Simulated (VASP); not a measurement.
# SnPbO2 (P6/mmm) in VASP: relaxation of cell and atoms with PBE

Aim: the relaxation of cell and atoms of SnPbO2 with PBE.

All numbers are computed with VASP 6.6.1; they aren't measurements. Logs are shortened: lines on timing, memory, paths and dates and some standing lists are left out, and cuts for length are marked.

### Step 1. The cell of the first run

It takes space group P6/mmm (No. 191, hexagonal). The conventional cell has a = 3.719 Å, b = 3.719 Å, c = 6.939 Å, α = 90.00°, β = 90.00°, γ = 120.00°. Within 2.8 Å of Sn (site symmetry 6/mmm) lie 6 O at 2.15 Å. Pb (site symmetry 6/mmm) has 2 Sn at 3.47 Å and 6 Pb at 3.72 Å and 12 O at 4.08 Å within 4.6 Å. Within 2.8 Å of O (site symmetry -6m2) lie 3 O at 2.15 Å and 3 Sn at 2.15 Å.

The cell was generated, and may not be a known phase.

### Step 2. Relaxation of cell and atoms, PBE

INCAR reads:

```
SYSTEM = SnPbO2
ALGO = Normal
EDIFF = 1E-7
EDIFFG = -0.08
ENCUT = 600
GGA = PE
GGA_COMPAT = .False.
IBRION = 2
ISIF = 3
ISMEAR = 0
LASPH = .True.
LCHARG = .False.
LREAL = .False.
LWAVE = .False.
NELM = 120
NELMIN = 4
NSW = 36
PREC = Accurate
SIGMA = 0.15
```

KPOINTS reads:

```
k-points
0
Gamma
  4 4 2
  0 0 0
```

POSCAR reads:

```
SnPbO2
1.0
    3.7189531500      0.0000000000      0.0000000000
   -1.8594765700      3.2207079000      0.0000000000
    0.0000000000      0.0000000000      6.9392346400
Sn Pb O
1 1 2
Direct
    0.0000000000      0.0000000000      0.5000000000
    0.0000000000      0.0000000000      0.0000000000
    0.3333333300      0.6666666700      0.5000000000
    0.6666666700      0.3333333300      0.5000000000
```

Potentials or basis: VASP PAW PBE potentials, release 64 (Sn_d, Pb_d, O).

Command:

```sh
$ cat potpaw_PBE.64/Sn_d/POTCAR potpaw_PBE.64/Pb_d/POTCAR potpaw_PBE.64/O/POTCAR > POTCAR
$ mpirun -np 1 vasp_std > vasp.out
```

OUTCAR:

```text
SYSTEM = SnPbO2
   EDIFF = 1E-7
   EDIFFG = -0.08
   ENCUT = 600
   GGA = PE
   IBRION = 2
   ISIF = 3
   ISMEAR = 0
   LASPH = .True.
   LREAL = .False.
   NELM = 120
   NELMIN = 4
   NSW = 36
   PREC = Accurate

 ion  position               nearest neighbor table
   1  0.000  0.000  0.500-   3 2.15   4 2.15   3 2.15   4 2.15   4 2.15   3 2.15   2 3.47   2 3.47

   2  0.000  0.000  0.000-   1 3.47   1 3.47
   3  0.333  0.667  0.500-   1 2.15   1 2.15   1 2.15
   4  0.667  0.333  0.500-   1 2.15   1 2.15   1 2.15

  LATTYP: Found a hexagonal cell.
 ALAT       =     3.7189531500
 C/A-ratio  =     1.8659107443

  Lattice vectors:

 A1 = (   3.7189531500,   0.0000000000,   0.0000000000)
 A2 = (  -1.8594765700,   3.2207079000,   0.0000000000)
 A3 = (   0.0000000000,   0.0000000000,   6.9392346400)

Analysis of symmetry for initial positions (statically):
=====================================================================
 Subroutine PRICEL returns:
 Original cell was already a primitive cell.

 Routine SETGRP: Setting up the symmetry group for a
 hexagonal supercell.

 Subroutine GETGRP returns: Found 24 space group operations
 (whereof 24 operations were pure point group operations)
 out of a pool of 24 trial point group operations.

The static configuration has the point symmetry D_6h.

Analysis of symmetry for dynamics (positions and initial velocities):
=====================================================================
 Subroutine PRICEL returns:
 Original cell was already a primitive cell.

 Routine SETGRP: Setting up the symmetry group for a
 hexagonal supercell.

 Subroutine GETGRP returns: Found 24 space group operations
 (whereof 24 operations were pure point group operations)
 out of a pool of 24 trial point group operations.

The dynamic configuration has the point symmetry D_6h.

 Subroutine INISYM returns: Found 24 space group operations
 (whereof 24 operations are pure point group operations),
 and found     1 'primitive' translations

----------------------------------------------------------------------------------------

                                     Primitive cell

  volume of cell :      83.1158

  direct lattice vectors                    reciprocal lattice vectors
     3.718953150  0.000000000  0.000000000     0.268892874  0.155245373  0.000000000
    -1.859476570  3.220707900  0.000000000     0.000000000  0.310490746  0.000000000
     0.000000000  0.000000000  6.939234640     0.000000000  0.000000000  0.144108112

  length of vectors
     3.718953150  3.718953145  6.939234640     0.310490746  0.310490746  0.144108112

  position of ions in fractional coordinates (direct lattice)
     0.000000000  0.000000000  0.500000000
     0.000000000  0.000000000  0.000000000
     0.333333330  0.666666670  0.500000000
     0.666666670  0.333333330  0.500000000

  ion indices of the primitive-cell ions
   primitive index   ion index
                 1           1
                 2           2
                 3           3
                 4           4

----------------------------------------------------------------------------------------

 KPOINTS: k-points

Automatic generation of k-mesh.
 Grid dimensions read from file:
 generate k-points for:    4    4    2

 Generating k-lattice:

  Cartesian coordinates                     Fractional coordinates (reciprocal lattice)
     0.067223218  0.038811343  0.000000000     0.250000000  0.000000000  0.000000000
     0.000000000  0.077622687  0.000000000     0.000000000  0.250000000  0.000000000
     0.000000000  0.000000000  0.072054056     0.000000000  0.000000000  0.500000000

  Length of vectors
     0.077622687  0.077622687  0.072054056

  Shift w.r.t. Gamma in fractional coordinates (k-lattice)
     0.000000000  0.000000000  0.000000000

 Subroutine IBZKPT returns following result:
 ===========================================

 Found      8 irreducible k-points:

 Following reciprocal coordinates:
            Coordinates               Weight
  0.000000  0.000000  0.000000      1.000000
  0.250000  0.000000  0.000000      6.000000
  0.500000  0.000000  0.000000      3.000000
  0.250000  0.250000  0.000000      6.000000
  0.000000  0.000000  0.500000      1.000000
  0.250000  0.000000  0.500000      6.000000
  0.500000  0.000000  0.500000      3.000000
  0.250000  0.250000  0.500000      6.000000
   k-points           NKPTS =      8   k-points in BZ     NKDIM =      8   number of bands    NBANDS=     24
   number of dos      NEDOS =    301   number of ions     NIONS =      4
   total plane-waves  NPLWV =  50400
   dimension x,y,z NGX =    30 NGY =   30 NGZ =   56
   dimension x,y,z NGXF=    60 NGYF=   60 NGZF=  112
   ions per type =               1   1   2
   NGX,Y,Z   is equivalent  to a cutoff of  13.41, 13.41, 13.42 a.u.
   NGXF,Y,Z  is equivalent  to a cutoff of  26.82, 26.82, 26.83 a.u.
 SYSTEM =  SnPbO2
   PREC   = accura    normal or accurate (medium, high low for compatibility)
   ISTART =      0    job   : 0-new  1-cont  2-samecut
   ICHARG =      2    charge: 1-file 2-atom 10-const
   ISPIN  =      1    spin polarized calculation?
   LNONCOLLINEAR =      F non collinear calculations
   LSORBIT =      F    spin-orbit coupling
   LASPH  =      T    aspherical Exc in radial PAW
   ENCUT  =  600.0 eV  44.10 Ry    6.64 a.u.   7.43  7.43 13.86*2*pi/ulx,y,z
   NELM   =    120;   NELMIN=  4; NELMDL= -5     # of ELM steps
   EDIFF  = 0.1E-06   stopping-criterion for ELM
   LREAL  =      F    real-space projection
   EDIFFG = -.8E-01   stopping-criterion for IOM
   NSW    =     36    number of steps for IOM
   IBRION =      2    ionic relax: 0-MD 1-quasi-New 2-CG
   NFREE  =      1    steps in history (QN), initial steepest desc. (CG)
   ISIF   =      3    stress and relaxation
   ISYM   =      2    0-nonsym 1-usesym 2-fastsym
   POTIM  = 0.5000    time-step for ionic-motion
   TEBEG  =    0.0;   TEEND  =   0.0 temperature during run
   PSTRESS=    0.0 pullay stress
   NELECT =      40.0000    total number of electrons
   NUPDOWN=      -1.0000    fix difference up-down
   EMIN   =  10.00;   EMAX   =-10.00  energy-range for DOS
   EFERMI =   0.00;   METHOD = LEGACY
   ISMEAR =     0;   SIGMA  =   0.15  broadening in eV -4-tet -1-fermi 0-gaus
   EFERMI_NEDOS =   21; number of points for ismear=-14 and -15
   IALGO  =     38    algorithm
   IMIX   =      4    mixing-type and parameters
     AMIX     =   0.40;   BMIX     =  1.00
     AMIX_MAG =   1.60;   BMIX_MAG =  1.00
  volume/ion in A,a.u.               =      20.78       140.22
  Fermi-wavevector in a.u.,A,eV,Ry     =   1.282922  2.424371 22.393681  1.645889
  Thomas-Fermi vector in A             =   2.415205
   LORBIT       =      0    0 simple, 1 ext, 2 COOP (PROOUT), +10 PAW based schemes
   GGA     = PE    functional components
   LHFCALC =     F    Hartree Fock is set to
   AEXX    =    0.0000 exact exchange contribution
   IVDW    =     0    specifies the selected vdW correction
   LEPSILON=     F    determine dielectric tensor
   LRPA    =     F    only Hartree local field effects (RPA)
 conjugate gradient relaxation of ions
 non-spin polarized calculation
 Gauss-broadening in eV      SIGMA  =   0.15
  energy-cutoff  :      600.00
  volume of cell :       83.12
 maximum number of plane-waves:      2800
 NGX is ok and might be reduce to    30
   NGX = 15   NGY = 15   NGZ = 27

--------------------------------------- Ionic step        1  -------------------------------------------

 number of electron      39.9999996 magnetization

 Free energy of the ion-electron system (eV)
  ---------------------------------------------------
  ext. energy  EPLUGINS =         0.00000000
  ---------------------------------------------------
  free energy    TOTEN  =       -17.32405703 eV

  energy without entropy =      -17.26699334  energy(sigma->0) =      -17.29552518

------------------------ aborting loop because EDIFF is reached ----------------------------------------

  FORCE on cell =-STRESS in cart. coord.  units (eV):
  Direction    XX          YY          ZZ          XY          YZ          ZX
  --------------------------------------------------------------------------------------
  -------------------------------------------------------------------------------------
  Total        4.7831039      4.7831039     -1.5823075      0.0000000      0.0000000      0.0000000
  in kB       92.2012431     92.2012429    -30.5012642      0.0000001      0.0000000      0.0000000
  external PRESSURE =      51.3004073 kB  Pullay stress =       0.0000000 kB
[... 23 lines left out ...]
  energy  without entropy=      -17.2669933378  energy(sigma->0) =      -17.29552518

--------------------------------------- Ionic step        2  -------------------------------------------

 number of electron      40.0000001 magnetization

 E-fermi :   4.0059     XC(G=0):  -9.1924

 val. band max:        3.9993815609   @ k =   0.5000   0.0000   0.0000
 cond. band min:       4.1491060361   @ k =   0.2500   0.2500   0.5000
 fundamental gap:      0.1497244752
 Fermi energy:         4.0059296007

 k-point     1 :       0.0000    0.0000    0.0000
  band No.  band energies     occupation
      1     -17.4980      2.00000
      2     -17.1291      2.00000
      3     -17.1291      2.00000
      4     -17.0303      2.00000
      5     -17.0303      2.00000
      6     -14.4957      2.00000
[... 354 lines left out ...]
  energy  without entropy=      -17.5181544283  energy(sigma->0) =      -17.55642259

--------------------------------------- Ionic step        6  -------------------------------------------

 number of electron      39.9999995 magnetization

 Free energy of the ion-electron system (eV)
  ---------------------------------------------------
  ext. energy  EPLUGINS =         0.00000000
  ---------------------------------------------------
  free energy    TOTEN  =       -17.59759099 eV

  energy without entropy =      -17.52277149  energy(sigma->0) =      -17.56018124

 E-fermi :   4.9522     XC(G=0):  -9.7284

 val. band max:        4.9222114134   @ k =   0.2500   0.2500   0.5000
 cond. band min:       4.9770828331   @ k =   0.5000   0.0000   0.5000
 fundamental gap:      0.0548714197
 Fermi energy:         4.9521976653

 k-point     1 :       0.0000    0.0000    0.0000
  band No.  band energies     occupation
      1     -16.5813      2.00000
      2     -16.0894      2.00000
      3     -16.0894      2.00000
      4     -16.0334      2.00000
      5     -16.0334      2.00000
      6     -13.8347      2.00000
[... 236 lines left out ...]
  FREE ENERGIE OF THE ION-ELECTRON SYSTEM (eV)
  ---------------------------------------------------
  free  energy   TOTEN  =       -17.5975909867 eV

  energy  without entropy=      -17.5227714860  energy(sigma->0) =      -17.56018124

 reached required accuracy - stopping structural energy minimisation
```

Wall time 2.2 min (1 thread of Intel Xeon 8481C, shared host); peak memory 0.24 GiB.

Results:

- Free energy: -17.5976 eV
- Relaxed volume: 20.41 Å³/atom
- Relaxed cell: a = 3.865 Å, b = 3.865 Å, c = 6.311 Å, α = 90.00°, β = 90.00°, γ = 120.00°
- Space group after relaxing (to 0.1 Å): P6/mmm (No. 191)
- Energy gained by relaxing: 68.4 meV/atom
- Ionic steps: 6
- Pressure after relaxing: -0.3 GPa
- Band gap on the k mesh: zero (bands 20 and 21 overlap by 0.06 eV)

Step by step:
```
step  energy change (eV)  largest force (eV/Å)  pressure (GPa)  volume (Å³)
   1              0.0000                0.0000            5.13        83.12
   2             -0.1157                0.0000           -4.57        91.21
   3             -0.1674                0.0000           -1.67        88.08
   4             -0.2130                0.0000           -1.44        86.13
   5             -0.2706                0.0000            0.29        80.21
   6             -0.2735                0.0000           -0.30        81.65
```

Final structure:
```
CELL_PARAMETERS angstrom
3.86495 0.00000 0.00000
-1.93248 3.34715 0.00000
0.00000 0.00000 6.31130
ATOMIC_POSITIONS crystal
Sn 0.00000 0.00000 0.50000
Pb 0.00000 0.00000 0.00000
O 0.33333 0.66667 0.50000
O 0.66667 0.33333 0.50000
```

Levels at points of the mesh, in eV from the Fermi level:
| k point | band 18 | band 19 | band 20 | band 21 | band 22 | band 23 |
| --- | --- | --- | --- | --- | --- | --- |
| (0.00, 0.00, 0.00) | -2.51 | -1.99 | -0.65 | 0.09 | 4.66 | 4.66 |
| (0.50, 0.00, 0.00) | -2.02 | -1.41 | -0.34 | 0.02 | 1.99 | 2.84 |
| (0.00, 0.00, 0.50) | -2.49 | -2.49 | -0.66 | 2.08 | 4.17 | 4.69 |
| (0.50, 0.00, 0.50) | -1.67 | -0.99 | 0.02 | 0.16 | 2.78 | 3.11 |

Caveat: the k points lie up to 0.50 Å⁻¹ apart in the final cell; semilocal functionals underestimate gaps, and a narrow one can read as zero; spin-orbit coupling is left out, which moves the levels of the heavy elements.

The gap in the log of VASP goes by the Fermi energy; the results here count the filled bands.